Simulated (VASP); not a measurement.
VASP runs on Li$_{2}$Se (space group Fm-3m) share one base input (PBE GGA, plane waves, VASP's PBE PAW potentials (set 64)) and change the settings named in each case.

### POSCAR
```
Li2Se
1
    0.0000000000     2.9760450000     2.9760450000
    2.9760450000     0.0000000000     2.9760450000
    2.9760450000     2.9760450000     0.0000000000
Li Se
2 1
Direct
  0.7500000000   0.7500000000   0.7500000000
  0.2500000000   0.2500000000   0.2500000000
  0.0000000000   0.0000000000   0.0000000000
```

File KPOINTS:
```
Automatic mesh
0
Gamma
7 7 7
0 0 0
```

### INCAR
```
ALGO = Normal
EDIFF = 1E-6
ENCUT = 400
GGA = PE
ISIF = 2
ISMEAR = -1
LASPH = .TRUE.
LCHARG = .FALSE.
LMAXMIX = 4
LREAL = .FALSE.
LWAVE = .FALSE.
NELM = 100
PREC = Accurate
SIGMA = 0.01
SYSTEM = Li2Se
```

POTCAR, in this order: Li_sv Se (PBE.64 set). Program: vasp_std.

```
change                                                                                                                          E(σ→0) (eV/atom)  pressure (GPa)
------------------------------------------------------------------------------------------------------------------------------  ----------------  --------------
base run                                                                                                                                 -3.7268           -0.98
GGA = PS                                                                                                                                 -3.8712           -1.89
GGA_COMPAT = .FALSE., LNONCOLLINEAR = .TRUE., LSORBIT = .TRUE., MAGMOM = 0.0 0.0 0.0 0.0 0.0 0.0 0.0 0.0 0.0, program vasp_ncl           -3.7324      (withheld)
KPOINTS 2×2×2 Γ-centred mesh                                                                                                             -3.5139            2.16
```

Task: Some entries are withheld; supply them.

Result: 
- GGA_COMPAT = .FALSE., LNONCOLLINEAR = .TRUE., LSORBIT = .TRUE., MAGMOM = 0.0 0.0 0.0 0.0 0.0 0.0 0.0 0.0 0.0, program vasp_ncl, pressure (GPa): -0.97

Energies of different potentials or functionals have different zeros.  At 400 eV the pressure can carry a Pulay error.

Left out are runs that ran out of time, are held back, or changed the cell or the kind of run, fixed moments of cells without a moment, rows past the twelfth, gaps on odd meshes, pressures of charged cells and columns that move by less than the noise.

The structure comes from a computed database's Li2Se entry; how it stands against other phases isn't given here. The cell was not relaxed at this level.
